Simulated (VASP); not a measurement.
# SrCd (Pm-3m) in VASP: notebook

Runs on SrCd. Level: PBEsol. Tasks: single point, relaxation of cell and atoms.

All numbers are computed with VASP 6.6.1; they aren't measurements. Logs are shortened: lines on timing, memory, paths and dates and some standing lists are left out, and cuts for length are marked.

## (1) The cell of the first run

Symmetry: Pm-3m, No. 221, cubic system. Conventional cell: a = 3.980 Å, b = 3.980 Å, c = 3.980 Å, α = 90.00°, β = 90.00°, γ = 90.00°. Sr (site symmetry m-3m) has 8 Cd at 3.45 Å and 6 Sr at 3.98 Å within 4.5 Å. Within 4.5 Å of Cd (site symmetry m-3m) lie 8 Sr at 3.45 Å and 6 Cd at 3.98 Å.

## (2) Single point, PBEsol

INCAR reads:

```
PREC = Accurate
ENCUT = 520
EDIFF = 1E-6
ISMEAR = -1
SIGMA = 0.05
LREAL = False
LASPH = True
NELM = 100
ALGO = Normal
ISIF = 2
LWAVE = False
LCHARG = True
GGA = PS
LELF = True
LVHAR = True
NBANDS = 18
```

KPOINTS reads:

```
regular mesh
0
Gamma
  10 10 10
```

POSCAR reads:

```
SrCd
1.0
    3.9799356449      0.0000000000      0.0000000000
    0.0000000000      3.9799356449      0.0000000000
    0.0000000000      0.0000000000      3.9799356449
Sr Cd
1 1
Direct
    0.5000000000      0.5000000000      0.5000000000
    0.0000000000      0.0000000000      0.0000000000
```

Potentials or basis: VASP PAW PBE potentials, release 64 (Sr_sv, Cd).

Command:

```
$ cat potpaw_PBE.64/Sr_sv/POTCAR potpaw_PBE.64/Cd/POTCAR > POTCAR
$ mpirun -np 1 vasp_std > vasp.out
```

OUTCAR:

```text
PREC = Accurate
   ENCUT = 520
   EDIFF = 1E-6
   ISMEAR = -1
   LREAL = False
   LASPH = True
   NELM = 100
   ISIF = 2
   GGA = PS

 ion  position               nearest neighbor table
   1  0.500  0.500  0.500-   2 3.45   2 3.45   2 3.45   2 3.45   2 3.45   2 3.45   2 3.45   2 3.45

   2  0.000  0.000  0.000-   1 3.45   1 3.45   1 3.45   1 3.45   1 3.45   1 3.45   1 3.45   1 3.45

  LATTYP: Found a simple cubic cell.
 ALAT       =     3.9799356449

  Lattice vectors:

 A1 = (   3.9799356449,   0.0000000000,   0.0000000000)
 A2 = (   0.0000000000,   3.9799356449,   0.0000000000)
 A3 = (   0.0000000000,   0.0000000000,   3.9799356449)

Analysis of symmetry for initial positions (statically):
=====================================================================
 Subroutine PRICEL returns:
 Original cell was already a primitive cell.

 Routine SETGRP: Setting up the symmetry group for a
 simple cubic supercell.

 Subroutine GETGRP returns: Found 48 space group operations
 (whereof 48 operations were pure point group operations)
 out of a pool of 48 trial point group operations.

The static configuration has the point symmetry O_h .

Analysis of symmetry for dynamics (positions and initial velocities):
=====================================================================
 Subroutine PRICEL returns:
 Original cell was already a primitive cell.

 Routine SETGRP: Setting up the symmetry group for a
 simple cubic supercell.

 Subroutine GETGRP returns: Found 48 space group operations
 (whereof 48 operations were pure point group operations)
 out of a pool of 48 trial point group operations.

The dynamic configuration has the point symmetry O_h .

 Subroutine INISYM returns: Found 48 space group operations
 (whereof 48 operations are pure point group operations),
 and found     1 'primitive' translations

----------------------------------------------------------------------------------------

                                     Primitive cell

  volume of cell :      63.0417

  direct lattice vectors                    reciprocal lattice vectors
     3.979935645  0.000000000  0.000000000     0.251260344  0.000000000  0.000000000
     0.000000000  3.979935645  0.000000000     0.000000000  0.251260344  0.000000000
     0.000000000  0.000000000  3.979935645     0.000000000  0.000000000  0.251260344

  length of vectors
     3.979935645  3.979935645  3.979935645     0.251260344  0.251260344  0.251260344

  position of ions in fractional coordinates (direct lattice)
     0.500000000  0.500000000  0.500000000
     0.000000000  0.000000000  0.000000000

  ion indices of the primitive-cell ions
   primitive index   ion index
                 1           1
                 2           2

----------------------------------------------------------------------------------------

 KPOINTS: regular mesh

Automatic generation of k-mesh.
 Grid dimensions read from file:
 generate k-points for:   10   10   10

 Generating k-lattice:

  Cartesian coordinates                     Fractional coordinates (reciprocal lattice)
     0.025126034  0.000000000  0.000000000     0.100000000  0.000000000  0.000000000
     0.000000000  0.025126034  0.000000000     0.000000000  0.100000000  0.000000000
     0.000000000  0.000000000  0.025126034     0.000000000  0.000000000  0.100000000

  Length of vectors
     0.025126034  0.025126034  0.025126034

  Shift w.r.t. Gamma in fractional coordinates (k-lattice)
     0.000000000  0.000000000  0.000000000

 Subroutine IBZKPT returns following result:
 ===========================================

 Found     56 irreducible k-points:

 Following reciprocal coordinates:
            Coordinates               Weight
  0.000000  0.000000  0.000000      1.000000
  0.100000  0.000000  0.000000      6.000000
  0.200000  0.000000  0.000000      6.000000
  0.300000  0.000000  0.000000      6.000000
  0.400000  0.000000  0.000000      6.000000
  0.500000  0.000000  0.000000      3.000000
[... 16 lines left out ...]
  0.200000  0.100000  0.100000     24.000000
  0.300000  0.100000  0.100000     24.000000
 [... further k-points ...]
   k-points           NKPTS =     56   k-points in BZ     NKDIM =     56   number of bands    NBANDS=     18
   number of dos      NEDOS =    301   number of ions     NIONS =      2
   total plane-waves  NPLWV =  27000
   dimension x,y,z NGX =    30 NGY =   30 NGZ =   30
   dimension x,y,z NGXF=    60 NGYF=   60 NGZF=   60
   ions per type =               1   1
   NGX,Y,Z   is equivalent  to a cutoff of  12.53, 12.53, 12.53 a.u.
   NGXF,Y,Z  is equivalent  to a cutoff of  25.06, 25.06, 25.06 a.u.
 SYSTEM =  unknown system
   PREC   = accura    normal or accurate (medium, high low for compatibility)
   ISTART =      0    job   : 0-new  1-cont  2-samecut
   ICHARG =      2    charge: 1-file 2-atom 10-const
   ISPIN  =      1    spin polarized calculation?
   LNONCOLLINEAR =      F non collinear calculations
   LSORBIT =      F    spin-orbit coupling
   LASPH  =      T    aspherical Exc in radial PAW
   ENCUT  =  520.0 eV  38.22 Ry    6.18 a.u.   7.40  7.40  7.40*2*pi/ulx,y,z
   NELM   =    100;   NELMIN=  2; NELMDL= -5     # of ELM steps
   EDIFF  = 0.1E-05   stopping-criterion for ELM
   LREAL  =      F    real-space projection
   EDIFFG = 0.1E-04   stopping-criterion for IOM
   NSW    =      0    number of steps for IOM
   IBRION =     -1    ionic relax: 0-MD 1-quasi-New 2-CG
   NFREE  =      0    steps in history (QN), initial steepest desc. (CG)
   ISIF   =      2    stress and relaxation
   ISYM   =      2    0-nonsym 1-usesym 2-fastsym
   POTIM  = 0.5000    time-step for ionic-motion
   TEBEG  =    0.0;   TEEND  =   0.0 temperature during run
   PSTRESS=    0.0 pullay stress
   NELECT =      22.0000    total number of electrons
   NUPDOWN=      -1.0000    fix difference up-down
   EMIN   =  10.00;   EMAX   =-10.00  energy-range for DOS
   EFERMI =   0.00;   METHOD = LEGACY
   ISMEAR =    -1;   SIGMA  =   0.05  broadening in eV -4-tet -1-fermi 0-gaus
   EFERMI_NEDOS =   21; number of points for ismear=-14 and -15
   IALGO  =     38    algorithm
   IMIX   =      4    mixing-type and parameters
     AMIX     =   0.40;   BMIX     =  1.00
     AMIX_MAG =   1.60;   BMIX_MAG =  1.00
  volume/ion in A,a.u.               =      31.52       212.71
  Fermi-wavevector in a.u.,A,eV,Ry     =   1.152585  2.178070 18.074693  1.328452
  Thomas-Fermi vector in A             =   2.289235
   LORBIT       =      0    0 simple, 1 ext, 2 COOP (PROOUT), +10 PAW based schemes
   GGA     = PS    functional components
   LHFCALC =     F    Hartree Fock is set to
   AEXX    =    0.0000 exact exchange contribution
   IVDW    =     0    specifies the selected vdW correction
   LEPSILON=     F    determine dielectric tensor
   LRPA    =     F    only Hartree local field effects (RPA)
 non-spin polarized calculation
  energy-cutoff  :      520.00
  volume of cell :       63.04
 maximum number of plane-waves:      1743
 NGX is ok and might be reduce to    30
   NGX = 15   NGY = 15   NGZ = 15

 number of electron      22.0000006 magnetization

 Free energy of the ion-electron system (eV)
  ---------------------------------------------------
  ext. energy  EPLUGINS =         0.00000000
  ---------------------------------------------------
  free energy    TOTEN  =        -3.69017256 eV

  energy without entropy =       -3.67990434  energy(sigma->0) =       -3.68503845

 E-fermi :   2.2188     XC(G=0):  -9.3596

 val. band max:        2.2162038769   @ k =   0.5000   0.3000   0.3000
 cond. band min:       2.2312210295   @ k =   0.5000   0.5000   0.0000
 fundamental gap:      0.0150171526
 Fermi energy:         2.2187540283

 k-point     1 :       0.0000    0.0000    0.0000
  band No.  band energies     occupation
      1     -33.4074      2.00000
      2     -15.3656      2.00000
      3     -15.3656      2.00000
      4     -15.3656      2.00000
      5      -6.4008      2.00000
      6      -6.4008      2.00000
[... 10 lines left out ...]
     17       7.5386      0.00000
     18       7.5386      0.00000

 k-point     2 :       0.1000    0.0000    0.0000
  band No.  band energies     occupation
      1     -33.4061      2.00000
      2     -15.3903      2.00000
      3     -15.3639      2.00000
      4     -15.3639      2.00000
      5      -6.3980      2.00000
      6      -6.3833      2.00000
[... 10 lines left out ...]
     17       7.9655      0.00000
     18       7.9655      0.00000

 k-point     3 :       0.2000    0.0000    0.0000
  band No.  band energies     occupation
      1     -33.4028      2.00000
      2     -15.4539      2.00000
      3     -15.3593      2.00000
      4     -15.3593      2.00000
      5      -6.3905      2.00000
      6      -6.3377      2.00000
[... 10 lines left out ...]
     17       8.7544      0.00000
     18       8.7544      0.00000

 k-point     4 :       0.3000    0.0000    0.0000
  band No.  band energies     occupation
      1     -33.3987      2.00000
      2     -15.5309      2.00000
      3     -15.3536      2.00000
      4     -15.3536      2.00000
      5      -6.3813      2.00000
      6      -6.2816      2.00000
[... 375 lines left out ...]
      4     -15.3839      2.00000
      5      -6.3708      2.00000
      6      -6.3708      2.00000
[... 10 lines left out ...]
     17       7.9291      0.00000
     18       8.1873      0.00000

 k-point    23 :       0.2000    0.1000    0.1000
  band No.  band energies     occupation
      1     -33.4003      2.00000
      2     -15.4490      2.00000
      3     -15.3821      2.00000
      4     -15.3791      2.00000
      5      -6.3647      2.00000
      6      -6.3254      2.00000
[... 10 lines left out ...]
     17       8.5882      0.00000
     18       8.8062      0.00000

 k-point    24 :       0.3000    0.1000    0.1000
  band No.  band energies     occupation
      1     -33.3962      2.00000
      2     -15.5244      2.00000
      3     -15.3750      2.00000
      4     -15.3731      2.00000
      5      -6.3572      2.00000
      6      -6.2798      2.00000
[... 10 lines left out ...]
     17       9.0367      0.00000
     18       9.7065      0.00000

 [... further k-points ...]

------------------------ aborting loop because EDIFF is reached ----------------------------------------

  FORCE on cell =-STRESS in cart. coord.  units (eV):
  Direction    XX          YY          ZZ          XY          YZ          ZX
  --------------------------------------------------------------------------------------
  -------------------------------------------------------------------------------------
  Total        0.0307232      0.0307232      0.0307232     -0.0000000      0.0000000      0.0000000
  in kB        0.7808158      0.7808158      0.7808158     -0.0000000      0.0000000      0.0000000
  external PRESSURE =       0.7808158 kB  Pullay stress =       0.0000000 kB

 VOLUME and BASIS-vectors are now :
 -----------------------------------------------------------------------------
  energy-cutoff  :      520.00
  volume of cell :       63.04
      direct lattice vectors                 reciprocal lattice vectors
     3.979935645  0.000000000  0.000000000     0.251260344  0.000000000  0.000000000
     0.000000000  3.979935645  0.000000000     0.000000000  0.251260344  0.000000000
     0.000000000  0.000000000  3.979935645     0.000000000  0.000000000  0.251260344

 POSITION                                       TOTAL-FORCE (eV/Angst)
 -----------------------------------------------------------------------------------
      1.98997      1.98997      1.98997         0.000000      0.000000      0.000000
      0.00000      0.00000      0.00000         0.000000      0.000000      0.000000
 -----------------------------------------------------------------------------------
    total drift:                                0.000000      0.000000     -0.000000

  FREE ENERGIE OF THE ION-ELECTRON SYSTEM (eV)
  ---------------------------------------------------
  free  energy   TOTEN  =        -3.6901725641 eV

  energy  without entropy=       -3.6799043383  energy(sigma->0) =       -3.68503845
```

Run time: 38 s. Hardware: 1 thread of Intel Xeon Platinum 8488C (Sapphire Rapids), shared host; peak memory 0.21 GiB.

Results:

- Free energy: -3.6902 eV
- Pressure: 0.1 GPa
- Band gap on the k mesh: zero (bands 11 and 12 overlap by 2.16 eV)

Levels at points of the mesh, in eV from the Fermi level:
| k point | band 7 | band 8 | band 9 | band 10 | band 11 | band 12 | band 13 | band 14 | band 15 | band 16 |
| --- | --- | --- | --- | --- | --- | --- | --- | --- | --- | --- |
| (0.00, 0.00, 0.00) | -8.46 | -8.46 | -8.46 | -5.87 | 1.35 | 1.35 | 4.09 | 4.09 | 4.09 | 5.32 |
| (0.50, 0.00, 0.00) | -8.49 | -8.45 | -8.44 | -3.60 | -2.45 | 1.74 | 2.28 | 2.28 | 5.37 | 6.29 |
| (0.50, 0.50, 0.00) | -8.53 | -8.53 | -8.33 | -3.15 | 0.01 | 0.01 | 1.14 | 3.92 | 3.92 | 6.36 |
| (0.50, 0.50, 0.50) | -8.54 | -8.32 | -8.32 | -0.81 | -0.81 | -0.81 | -0.71 | 4.72 | 4.72 | 4.72 |

Caveat: the PAW data sets were made with another functional, which shifts forces and pressure a little.

(Continued in part 2 of 2.)
